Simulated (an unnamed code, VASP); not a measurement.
**Mo (111) in two plane-wave programs**

Wanted: the spread between two codes on one cell, functional and k mesh. The cell is taken from a series of runs on this material, whose earlier steps may have relaxed, scaled, displaced or heated it; both programs get it as it stands.

Program: the unnamed code. Level of theory: plane waves, with VASP 6.6.1 beside it; PBEsol, RPBE and LDA. Results are calculated unless marked as measured.

## Step 1: Starting point

The cell holds 11 atoms: 11 Mo. Cell: a = 4.455 Å, b = 4.455 Å, c = 27.093 Å, α = 90.0°, β = 90.0°, γ = 60.0°. Vacuum lies along c.

Structure file:

```xyz
11
Lattice="4.4548 0.0000 0.0000 2.2274 3.8579 0.0000 0.0000 0.0000 27.0933" Properties=species:S:1:pos:R:3
Mo    4.4548    2.5720    9.0000
Mo    4.4548    0.0000    9.9093
Mo    2.2274    1.2860   10.8187
Mo    4.4548    2.5720   11.7280
Mo    4.4548    0.0000   12.6373
Mo    2.2274    1.2860   13.5466
Mo    4.4548    2.5720   14.4560
Mo    4.4548    0.0000   15.3653
Mo    2.2274    1.2860   16.2746
Mo    4.4548    2.5720   17.1839
Mo    4.4548    0.0000   18.0933
```

## Step 2: VASP: single point, PBEsol

With cell and atoms fixed, the geometry can't cause a difference; cores, projectors, grids and the points listed under the comparison can.

Lines of VASP's logs that name or quote its potential files are left out.

Contents of INCAR:

```
SYSTEM = Mo
PREC = Accurate
ENCUT = 400
EDIFF = 1E-06
NELM = 120
ISMEAR = -1
SIGMA = 0.1
LREAL = .FALSE.
ALGO = Normal
GGA = PS
NBANDS = 95
LASPH = .TRUE.
LORBIT = 11
LWAVE = .FALSE.
LCHARG = .FALSE.
ISIF = 2
LDIPOL = .TRUE.
IDIPOL = 3
DIPOL = 0.5 0.5 0.5
LVHAR = .TRUE.
GGA_COMPAT = .FALSE.
NELMDL = -8
KPAR = 2
```

Contents of POSCAR:

```
Mo
1.0
    4.4547727215      0.0000000000      0.0000000000
    2.2273863607      3.8579463449      0.0000000000
    0.0000000000      0.0000000000     27.0932667397
Mo
11
Direct
    0.6666666666      0.6666666667      0.3321858559
    1.0000000000      0.0000000001      0.3657486847
    0.3333333333      0.3333333334      0.3993115135
    0.6666666666      0.6666666667      0.4328743423
    1.0000000000      0.0000000001      0.4664371712
    0.3333333333      0.3333333334      0.5000000000
    0.6666666666      0.6666666667      0.5335628288
    1.0000000000      0.0000000001      0.5671256577
    0.3333333333      0.3333333334      0.6006884865
    0.6666666666      0.6666666667      0.6342513153
    1.0000000000      0.0000000001      0.6678141441
```

Contents of KPOINTS:

```
Automatic mesh
0
Gamma
11 11 1
0 0 0
```

Potentials, in the order of the species: Mo_sv (PBE family, release 64).

Started as:

```console
$ mpirun -np 2 vasp_std
```

Numbers of over 12 decimals in the logs are rounded to 6 here.

Output:

```text
[banner, memory and clock lines left out]
running    2 mpi-ranks, on    1 nodes
 distrk:  each k-point on    1 cores,    2 groups
 distr:  one band on    1 cores,    1 groups

 POSCAR found type information on POSCAR Mo
 POSCAR found :  1 types and      11 ions
|                                                                             |
|               ----> ADVICE to this user running VASP <----                  |
|                                                                             |
|     You enforced a specific xc type in the INCAR file but a different       |
|     [... a line on the potential file left out ...]
|     I HOPE YOU KNOW WHAT YOU ARE DOING!                                     |
|                                                                             |

 LDA part: xc-table for (Slater+PW92), standard interpolation
 POSCAR, INCAR and KPOINTS ok, starting setup
 FFT: planning ... GRIDC
 FFT: planning ... GRID_SOFT
 FFT: planning ... GRID
 WAVECAR not read
 entering main loop
       N       E                     dE             d eps       ncg     rms          rms(c)
DAV:   1     0.139457614528E+04    0.13946E+04   -0.90211E+04  4072   0.122E+03
DAV:   2    -0.798776168615E+02   -0.14745E+04   -0.14314E+04  3507   0.413E+02
DAV:   3    -0.131379341943E+03   -0.51502E+02   -0.49626E+02  4074   0.655E+01
DAV:   4    -0.133161318576E+03   -0.17820E+01   -0.17484E+01  3976   0.924E+00
DAV:   5    -0.133232050127E+03   -0.70732E-01   -0.70268E-01  4176   0.153E+00
DAV:   6    -0.133234428807E+03   -0.23787E-02   -0.23704E-02  4024   0.259E-01
DAV:   7    -0.133234562713E+03   -0.13391E-03   -0.13369E-03  3784   0.519E-02
DAV:   8    -0.133234569093E+03   -0.63802E-05   -0.63750E-05  3544   0.107E-02    0.460E+01
DAV:   9    -0.140525680671E+03   -0.72911E+01   -0.11668E+02  4080   0.347E+01    0.322E+01
DAV:  10    -0.160693097019E+03   -0.20167E+02   -0.35157E+02  4319   0.551E+01    0.365E+01
DAV:  11    -0.139285307061E+03    0.21408E+02   -0.24742E+02  4040   0.351E+01    0.287E+01
DAV:  12    -0.122942061186E+03    0.16343E+02   -0.54553E+01  4000   0.187E+01    0.108E+01
DAV:  13    -0.122350176000E+03    0.59189E+00   -0.54627E+00  4160   0.598E+00    0.848E+00
DAV:  14    -0.122260106575E+03    0.90069E-01   -0.35860E-01  4146   0.270E+00    0.741E+00
[...]
DAV:  29    -0.121564282280E+03   -0.16276E-04   -0.22046E-06  2432   0.402E-03    0.265E-03
DAV:  30    -0.121564289795E+03   -0.75155E-05   -0.72135E-07  2281   0.171E-03    0.883E-04
DAV:  31    -0.121564296240E+03   -0.64445E-05   -0.37046E-07  2136   0.199E-03    0.171E-03
DAV:  32    -0.121564301337E+03   -0.50965E-05   -0.27347E-07  2200   0.144E-03    0.373E-04
DAV:  33    -0.121564305719E+03   -0.43821E-05   -0.17335E-07  2128   0.711E-04    0.427E-04
DAV:  34    -0.121564306875E+03   -0.11562E-05   -0.43954E-08  2016   0.450E-04    0.247E-04
DAV:  35    -0.121564307986E+03   -0.11115E-05   -0.84522E-08  2113   0.388E-04    0.104E-04
DAV:  36    -0.121564308166E+03   -0.17949E-06   -0.16817E-08  1936   0.228E-04
   1 F= -.12156431E+03 E0= -.12139654E+03  d E =-.335534E+00
```

OUTCAR, selected parts (step 2):

```text
ion  position               nearest neighbor table
   1  0.667  0.667  0.332-   4 2.73   2 2.73   2 2.73   2 2.73   3 3.15   3 3.15   3 3.15
   2  0.000  0.000  0.366-   3 2.73   1 2.73   1 2.73   3 2.73   3 2.73   1 2.73   5 2.73   4 3.15
                             4 3.15   4 3.15
   3  0.333  0.333  0.399-   2 2.73   4 2.73   4 2.73   2 2.73   4 2.73   2 2.73   6 2.73   1 3.15
                             1 3.15   1 3.15   5 3.15   5 3.15   5 3.15
   4  0.667  0.667  0.433-   1 2.73   3 2.73   3 2.73   3 2.73   5 2.73   5 2.73   7 2.73   5 2.73
                             2 3.15   2 3.15   2 3.15   6 3.15   6 3.15   6 3.15
   5  0.000  0.000  0.466-   6 2.73   6 2.73   6 2.73   4 2.73   4 2.73   2 2.73   8 2.73   4 2.73
                             7 3.15   7 3.15   7 3.15   3 3.15   3 3.15   3 3.15
   6  0.333  0.333  0.500-   5 2.73   7 2.73   7 2.73   5 2.73   7 2.73   5 2.73   3 2.73   9 2.73
                             8 3.15   4 3.15   4 3.15   8 3.15   4 3.15   8 3.15
   7  0.667  0.667  0.534-   6 2.73   6 2.73   6 2.73   8 2.73   8 2.73   4 2.73  10 2.73   8 2.73
                             5 3.15   5 3.15   5 3.15   9 3.15   9 3.15   9 3.15
   8  0.000  0.000  0.567-  11 2.73   9 2.73   9 2.73   9 2.73   7 2.73   7 2.73   5 2.73   7 2.73
                            10 3.15  10 3.15  10 3.15   6 3.15   6 3.15   6 3.15
   9  0.333  0.333  0.601-   8 2.73  10 2.73  10 2.73   8 2.73  10 2.73   8 2.73   6 2.73  11 3.15
                            11 3.15  11 3.15   7 3.15   7 3.15   7 3.15
  10  0.667  0.667  0.634-   9 2.73  11 2.73  11 2.73   9 2.73   9 2.73  11 2.73   7 2.73   8 3.15
                             8 3.15   8 3.15
  11  0.000  0.000  0.668-   8 2.73  10 2.73  10 2.73  10 2.73   9 3.15   9 3.15   9 3.15

  LATTYP: Found a hexagonal cell.
 ALAT       =     4.4547727215
 C/A-ratio  =     6.0818516305

 Subroutine GETGRP returns: Found 12 space group operations
 (whereof  6 operations were pure point group operations)

The static configuration has the point symmetry C_3v.
 The point group associated with its full space group is D_3d.

 Found     16 irreducible k-points:

   k-points           NKPTS =     16   k-points in BZ     NKDIM =     16   number of bands    NBANDS=     95

   dimension x,y,z NGX =    30 NGY =   30 NGZ =  180
   dimension x,y,z NGXF=    60 NGYF=   60 NGZF=  360

   ENCUT  =  400.0 eV  29.40 Ry    5.42 a.u.   7.26  7.26 44.18*2*pi/ulx,y,z

   NELECT =     154.0000    total number of electrons

 k-points in reciprocal lattice and weights: Automatic mesh
   0.00000000  0.00000000  0.00000000       0.008
   0.09090909 -0.00000000  0.00000000       0.050
   0.18181818 -0.00000000  0.00000000       0.050
   0.27272727 -0.00000000  0.00000000       0.050
   0.36363636 -0.00000000  0.00000000       0.050
   0.45454545 -0.00000000  0.00000000       0.050
   0.18181818  0.09090909  0.00000000       0.050
   0.27272727  0.09090909  0.00000000       0.099
   0.36363636  0.09090909  0.00000000       0.099
[...]
-0.45454545  0.27272727  0.00000000       0.050
  -0.36363636  0.27272727  0.00000000       0.050

 dipolmoment           0.000000      0.000000     -0.000000 electrons x Angstroem

 average (electrostatic) potential at core
       1 -79.0856       2 -79.1290       3 -79.3320       4 -79.2815       5 -79.3322
       6 -79.2028       7 -79.3322       8 -79.2815       9 -79.3320      10 -79.1290
      11 -79.0856

 E-fermi :   2.2265

 k-point     1 :       0.0000    0.0000    0.0000
  band No.  band energies     occupation
    ...
     73       0.9587      1.99999
     74       1.0217      1.99999
     75       1.0217      1.99999
     76       1.2727      1.99986
     77       1.6983      1.98988
     78       2.4231      0.24562
     79       2.6865      0.01990
     80       3.4189      0.00001
     81       3.4189      0.00001
     82       3.4329      0.00001
    ...

 k-point     2 :       0.0909   -0.0000    0.0000
  band No.  band energies     occupation
    ...
     73       1.0375      1.99999
     74       1.1145      1.99997
     75       1.1170      1.99997
     76       1.2963      1.99982
     77       1.7454      1.98385
     78       2.4469      0.19871
     79       2.6890      0.01940
     80       3.3198      0.00004
     81       3.3601      0.00002
     82       3.4043      0.00002
    ...

 k-point     3 :       0.1818   -0.0000    0.0000
  band No.  band energies     occupation
    ...
     73       1.2215      1.99991
     74       1.3692      1.99962
     75       1.4046      1.99946
     76       1.5813      1.99685
     77       1.9197      1.91109
     78       2.5269      0.09447
     79       2.6503      0.02846
     80       2.8963      0.00246
     81       3.2106      0.00011
     82       3.3175      0.00004
    ...

  Total      -18.6431198    -18.6431198    -14.9208166      0.0000000      0.0000000      0.0000000
  in kB      -64.1484349    -64.1484349    -51.3404969      0.0000000      0.0000000      0.0000000
  external PRESSURE =     -59.8791222 kB  Pullay stress =       0.0000000 kB

  energy-cutoff  :      400.00
  volume of cell :      465.63
      direct lattice vectors                 reciprocal lattice vectors
     4.454772722  0.000000000  0.000000000     0.224478343 -0.129602632  0.000000000
     2.227386361  3.857946345  0.000000000     0.000000000  0.259205264  0.000000000
     0.000000000  0.000000000 27.093266740     0.000000000  0.000000000  0.036909540

 POSITION                                       TOTAL-FORCE (eV/Angst)
 -----------------------------------------------------------------------------------
      4.45477      2.57196      9.00000        -0.000000     -0.000000      2.439703
      0.00000      0.00000      9.90933         0.000000      0.000000      0.250285
      2.22739      1.28598     10.81865         0.000000      0.000000     -1.040818
      4.45477      2.57196     11.72798         0.000000      0.000000     -1.053344
      0.00000      0.00000     12.63731        -0.000000     -0.000000     -0.324120
      2.22739      1.28598     13.54663         0.000000      0.000000      0.000000
      4.45477      2.57196     14.45596         0.000000      0.000000      0.324120
      0.00000      0.00000     15.36529         0.000000     -0.000000      1.053344
      2.22739      1.28598     16.27461        -0.000000     -0.000000      1.040818
      4.45477      2.57196     17.18394        -0.000000     -0.000000     -0.250285
      0.00000      0.00000     18.09327         0.000000      0.000000     -2.439703
 -----------------------------------------------------------------------------------
    total drift:                                0.000001     -0.000004      0.000001

  FREE ENERGIE OF THE ION-ELECTRON SYSTEM (eV)
  ---------------------------------------------------
  free  energy   TOTEN  =      -121.5643081657 eV

  energy  without entropy=     -121.2287744540  energy(sigma->0) =     -121.39654131

 vacuum level on the upper side and lower side of the slab         6.021         6.021

 total charge
# of ion       s       p       d       tot
------------------------------------------
    1        2.340   6.046   3.931  12.317
    2        2.391   6.155   3.891  12.437
    3        2.370   6.176   3.868  12.414
    4        2.380   6.204   3.910  12.493
    5        2.385   6.209   3.898  12.493
    6        2.380   6.210   3.920  12.510
    7        2.385   6.209   3.898  12.493
    8        2.380   6.204   3.910  12.493
    9        2.370   6.176   3.868  12.414
   10        2.391   6.155   3.891  12.437
   11        2.340   6.046   3.931  12.317
--------------------------------------------------
tot         26.113  67.789  42.915 136.817

[... 3 further parts left out ...]
```

## Step 3: unnamed code: single point, PBEsol

The unnamed code runs on its default PAW (the set named soft_2) files.

The same cell, functional, mesh and smearing now go to the unnamed code, which takes its cutoff from its data sets.

Contents of input.yaml:

```yaml
crystal:
  lattice:
    - [4.4547727215, 0.0, 0.0]
    - [2.2273863607, 3.8579463449, 0.0]
    - [0.0, 0.0, 27.0932667397]
  atoms:
    - { symbol: Mo, position: [0.6666666667, 0.6666666667, 0.3321858559] }
    - { symbol: Mo, position: [0.0, 0.0, 0.3657486847] }
    - { symbol: Mo, position: [0.3333333333, 0.3333333333, 0.3993115135] }
    - { symbol: Mo, position: [0.6666666667, 0.6666666667, 0.4328743423] }
    - { symbol: Mo, position: [0.0, 0.0, 0.4664371712] }
    - { symbol: Mo, position: [0.3333333333, 0.3333333333, 0.5] }
    - { symbol: Mo, position: [0.6666666667, 0.6666666667, 0.5335628288] }
    - { symbol: Mo, position: [0.0, 0.0, 0.5671256577] }
    - { symbol: Mo, position: [0.3333333333, 0.3333333333, 0.6006884865] }
    - { symbol: Mo, position: [0.6666666667, 0.6666666667, 0.6342513153] }
    - { symbol: Mo, position: [0.0, 0.0, 0.6678141441] }
kpoints:
  mp_grid: { grid: [11, 11, 1] }
hamiltonian:
  xc: pbesol
scf:
  occupations: { method: fermi_dirac, width: 0.1 }
  convergence: { dr2_threshold: 1.0e-09 }
efield:
  axis: 3
  dipole_correction: true
  ramp_position: 0.97
  ramp_width: 0.06
output:
  write_potential: true
  write_density: true
  volumetric_format: npy
```

Started as:

```console
$ dft run input.yaml --threads 4 --pin off --max-ram 6144MiB --backend cpu --events-out ev --progress --plain --runs-dir out
```

Output:

```text
Engine: dft, aarch64-unknown-linux-gnu
Pseudopotentials: kind: paw
Pseudopotential: Mo, paw, valence charge 14, recommended cutoff 420 eV (normal), Mo.paw
Functional definition: PBEsol
  exchange = pbesol_x
  correlation = pbesol_c
Crystal: 11 atoms, lattice volume = 465.632 Å³
Basis set: ecut = 420 eV, 9133 PW (Γ)
Bands: 93, of which v1, the nominal top of the filled ones, is band 77 counted from 1 (76 counted from 0)
Symmetry: 6 space group operations
k-points: 16 of 121 (time reversal used)
Non-local potential: Mo, projectors of the file, l = 0: 3, l = 1: 2, l = 2: 2, l = 3: 1
PAW form: soft (Blöchl's): semilocal exchange-correlation on the pseudo side does not see the compensation charge
PAW frozen core: Mo, regenerated for the run's functional, and the local potential with it (the file was generated under x = pbe(κ = 0.804, μ = 0.219515), c = pbe(β = 0.066725))
PAW one-centre angular grid: Mo, 590 points (default); XC on 64 Gauss nodes
Initial density: superposition of atomic densities (neutral atoms: chi_scale 0, normalization atom), corrected by the library's trained network
Initial wavefunctions: pseudopotential atomic-orbital guess
Functional: x = pbesol(κ = 0.804, μ = 0.123457), c = pbesol(β = 0.046)
SCF iter   1: F=—  HF=-53864.137769 eV  |F-HF|=—  |Δ(HF+E_count)|=         —  Δρ=6.90e-3  dr2=1.22e0  ethr=1.77e-3  p=0.000 e·Å  D=6.46e-14 V/Å  ΔV_dip=-0.00 eV  dr2_dipole=1.73e-10  V_vac-E_F(+/−)=3.77/3.77 eV  ⟨swp⟩=9.4  Hψ=7160  notcnv=0
efield: sawtooth ramp at fractional position 0.9700 (set: `efield.ramp_position`, or a place that a band, a saddle search or an elastic batch's reference lends), width 0.0600; the density the first Hamiltonian is built on has a dipole p = 0.000 e·Å; the dipole correction subtracts the counter field D = 6.46e-14 V/Å, which shifts the + side's vacuum level by -0.00 eV against the − side's; the planar-averaged density in the ramp window peaks in size at 3.3e-6 e/Å³
preconditioner: auto → LDOS  [metal: Δε(μ)=0.057 eV  Ē_g=3.727 eV  σ=0.100 eV  W_gap=0.14  n_scr=96 (ndim 8)  ℏωp=14.0 eV  f_vac=0.551  D(μ)=9.75/eV (n_scr^D=70)  β→1.0]
SCF iter   2: F=—  HF=-53864.110140 eV  |F-HF|=—  |Δ(HF+E_count)|=   2.76e-2  Δρ=4.39e-3  dr2=2.01e-1  ethr=7.93e-4  p=0.000 e·Å  D=3.18e-7 V/Å  ΔV_dip=-0.00 eV  dr2_dipole=2.81e-9  V_vac-E_F(+/−)=3.78/3.78 eV  ⟨swp⟩=2.0  Hψ=2024  notcnv=0
SCF iter   3: F=—  HF=-53864.092361 eV  |F-HF|=—  |Δ(HF+E_count)|=   1.78e-2  Δρ=1.49e-3  dr2=2.39e-2  ethr=1.31e-4  p=0.000 e·Å  D=8.24e-7 V/Å  ΔV_dip=-0.00 eV  dr2_dipole=2.11e-11  V_vac-E_F(+/−)=3.78/3.78 eV  ⟨swp⟩=2.3  Hψ=2224  notcnv=0
SCF iter   4: F=—  HF=-53864.090181 eV  |F-HF|=—  |Δ(HF+E_count)|=   2.18e-3  Δρ=1.97e-4  dr2=4.37e-4  ethr=1.55e-5  p=0.000 e·Å  D=6.03e-7 V/Å  ΔV_dip=-0.00 eV  dr2_dipole=6.73e-11  V_vac-E_F(+/−)=3.78/3.78 eV  ⟨swp⟩=2.2  Hψ=1984  notcnv=0
SCF iter   5: F=—  HF=-53864.090183 eV  |F-HF|=—  |Δ(HF+E_count)|=   2.10e-6  Δρ=7.70e-5  dr2=8.19e-5  ethr=2.84e-7  p=0.000 e·Å  D=9.77e-8 V/Å  ΔV_dip=-0.00 eV  dr2_dipole=2.01e-10  V_vac-E_F(+/−)=3.79/3.79 eV  ⟨swp⟩=3.0  Hψ=2398  notcnv=0
SCF iter   6: F=—  HF=-53864.090186 eV  |F-HF|=—  |Δ(HF+E_count)|=   2.65e-6  Δρ=3.74e-5  dr2=1.40e-5  ethr=5.31e-8  p=-0.000 e·Å  D=-7.43e-8 V/Å  ΔV_dip=0.00 eV  dr2_dipole=5.99e-11  V_vac-E_F(+/−)=3.79/3.79 eV  ⟨swp⟩=2.0  Hψ=1949  notcnv=0
SCF iter   7: F=—  HF=-53864.090174 eV  |F-HF|=—  |Δ(HF+E_count)|=   1.12e-5  Δρ=2.18e-5  dr2=6.26e-6  ethr=9.10e-9  p=-0.000 e·Å  D=-1.21e-7 V/Å  ΔV_dip=0.00 eV  dr2_dipole=2.69e-12  V_vac-E_F(+/−)=3.79/3.79 eV  ⟨swp⟩=2.1  Hψ=2016  notcnv=0
SCF iter   8: F=—  HF=-53864.091161 eV  |F-HF|=—  |Δ(HF+E_count)|=   9.86e-4  Δρ=5.78e-6  dr2=2.58e-7  ethr=4.06e-9  p=-0.000 e·Å  D=-9.71e-8 V/Å  ΔV_dip=0.00 eV  dr2_dipole=4.13e-12  V_vac-E_F(+/−)=3.79/3.79 eV  ⟨swp⟩=2.0  Hψ=1835  notcnv=0
SCF iter   9: F=—  HF=-53864.091161 eV  |F-HF|=—  |Δ(HF+E_count)|=   3.84e-7  Δρ=2.46e-6  dr2=4.76e-8  ethr=1.68e-10  p=-0.000 e·Å  D=-1.98e-8 V/Å  ΔV_dip=0.00 eV  dr2_dipole=1.84e-13  V_vac-E_F(+/−)=3.79/3.79 eV  ⟨swp⟩=3.8  Hψ=3147  notcnv=0
SCF iter  10: F=—  HF=-53864.091161 eV  |F-HF|=—  |Δ(HF+E_count)|=   2.07e-8  Δρ=7.41e-7  dr2=5.04e-9  ethr=3.09e-11  p=-0.000 e·Å  D=-3.64e-9 V/Å  ΔV_dip=0.00 eV  dr2_dipole=2.26e-13  V_vac-E_F(+/−)=3.79/3.79 eV  ⟨swp⟩=3.0  Hψ=3249  notcnv=0
SCF iter  11: F=-53864.091161 eV  HF=-53864.091161 eV  |F-HF|=8.22e-10  |Δ(HF+E_count)|=   4.08e-9  Δρ=2.49e-7  dr2=4.73e-10  ethr=1.00e-12  p=0.000 e·Å  D=6.10e-9 V/Å  ΔV_dip=-0.00 eV  dr2_dipole=5.06e-14  V_vac-E_F(+/−)=3.79/3.79 eV  ⟨swp⟩=5.9  Hψ=4101  notcnv=0
SCF 1 converged in 11 iterations: F = -53864.091161 eV  dr2 = 4.73e-10
  greatest PAW one-centre occupation: 0.999 electrons in one spin orbital (limit 2), on the Mo atom at site 1 (counted from 0), in its partial waves of l = 0
WARN: The output density's exchange-correlation potential varies sharply where the density is thin. Do not read a vacuum level from v_tot or v_xc, or from such a field of the output density. On a cell that repeats whose density bears no net charge and no dipole along the vacuum's axis use v_es (v_loc + v_h of the components); under efield.dipole_correction with no amplitude use v_es + v_field, which holds any externa [...]
SCF converged after 11 iterations
Free energy (F): -53864.091161 eV
Harris-Foulkes:  -53864.091161 eV  (|F-HF|=8.22e-10)
Internal energy: -53863.755567 eV  (E = F + TS)
E sigma→0 (E₀):  -53863.923364 eV
Entropy (-TS):   -0.335594 eV (-30.509 meV/atom)
Fermi energy:    5.369305 eV
Dipole field:    D = -0.000000 V/Å  (p = -0.000000 e·Å, saw-weighted, corrected)
Work function:   Φ+ = 3.7948 eV   Φ− = 3.7948 eV
Levels:          The Fermi level and band energies are counted from a zero that moves with the ramp; work functions are not
--- Per-component energies (eV) ---
  E_band       = -2990.850794
  E_kinetic    = 4828.609643
  E_local      = -232436.164839  (includes V_loc(G=0)·N_el)
  E_nonlocal   = 1596.382800
  E_hartree    = 113556.011133
  E_xc         = -1992.409127
  E_vxc        = -2494.506479  (∫ρ·V_xc dr)
  E_paw        = -34582.333439  (= ΣΔE_a)
  E_vpaw       = -1597.195088  (= ΣTr[D̂ρ^β])
  E_aug_tail   = 0.000422  (compensation charges beyond the density's cutoff)
  E_efield     = 0.000000  (sawtooth field / dipole correction)
  E_vefield    = 0.000000  (∫n·V_field dr)
  E_ewald      = 95163.845547
  E_core_change = 2.302293  (= ΣΔE_core)
  E_smearing   = -0.335594  (= −TS)
  E_closure    = -0.000000  (closes the sum)
  Σ components = -53864.091161   (vs F -53864.091161, Δ=0.00e0)
--- Band table (eV; the first three rows and the last of 16) ---
  k-point 0: bands = [... 73 lower, 4.1630, 4.1630, 4.4167, 4.8437, 5.5676, 5.8298, 6.5612, 6.5612, ... 12 higher]
  k-point 1: bands = [... 73 lower, 4.2553, 4.2585, 4.4397, 4.8902, 5.5913, 5.8322, 6.4618, 6.5026, ... 12 higher]
  k-point 2: bands = [... 73 lower, 4.5111, 4.5445, 4.7231, 5.0627, 5.6710, 5.7931, 6.0386, 6.3540, ... 12 higher]
  k-point 15: bands = [... 73 lower, 4.7519, 4.7713, 4.9987, 5.1714, 5.5503, 5.5604, 5.8281, 5.9557, ... 12 higher]
```

It took 83 s on 4 threads of Arm Neoverse N1, shared host.

The column dr2 measures how far the density is from self-consistency, as an energy; F and HF (Harris–Foulkes) agree once it is small.

(Part 1 of 2 ends here.)

[Lines on the potential files, build, host, timing and source positions are cut from VASP's logs without a mark.]

[Logs are printed without paths, hosts, clocks, repeated set-up lines and the standing remarks that a program may print on its own settings, such as how far it seeks lower states.]

[Hosts, paths, dates, database ids (printed as entryN), source tags and the programs' standing remarks are cut or masked in the printed files.]

[VASP runs that did not converge can be left out without a line of their own.]
